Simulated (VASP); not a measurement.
Here is a VASP 6.6.1 calculation.

Contents of INCAR:

```
SYSTEM = HfTe2
  PREC = Accurate
  ENCUT = 520
  EDIFF = 1E-6
  ISMEAR = 0
  SIGMA = 0.1
  LREAL = .False.
  LASPH = .True.
  NELM = 100
  ALGO = Fast
  ISIF = 2
  LWAVE = .False.
  LCHARG = .False.
  LDIPOL = .True.
  IDIPOL = 3
  DIPOL = 0.5 0.5 0.500
  GGA = PE
  IVDW = 12
  NBANDS = 18
```

KPOINTS

```
Automatic mesh
0
Gamma
  12 12 1
  0 0 0
```

The input POSCAR:

```
HfTe2
1.0
    3.9047442796      0.0000000000      0.0000000000
   -1.9523721398      3.3816077414      0.0000000000
    0.0000000000      0.0000000000     32.0000000000
Hf Te
1 2
Direct
    0.0000000000      0.0000000000      0.5000000000
    0.3333333333      0.6666666667      0.5560914812
    0.6666666667      0.3333333333      0.4439085188
```

Potentials or basis: VASP PAW PBE potentials, release 64 (Hf_pv, Te).

Launch:

```sh
$ cat potpaw_PBE.64/Hf_pv/POTCAR potpaw_PBE.64/Te/POTCAR > POTCAR
$ mpirun -np 1 vasp_std > vasp.out
```

Question: Predict the largest force.

Answer: 0.024 eV/Å.

Question: Estimate the dispersion energy per atom.

Answer: -0.304 eV.

Question: Predict the band gap on the k mesh.

Answer: None (metal or under the smearing width).

Forces in eV/Å, atoms in the order of the input:
```
Hf   0.000  0.000  0.000
Te   0.000  0.000 -0.024
Te   0.000  0.000  0.024
```

Spin-orbit coupling is left out, which matters for the levels of Hf, Te.

Run time: the PBE+D3(BJ) single point behind this (3 atoms in its input) took 5.6 min of wall time on one MPI rank of Intel Xeon 6975P-C (Granite Rapids). The host was shared with other jobs.
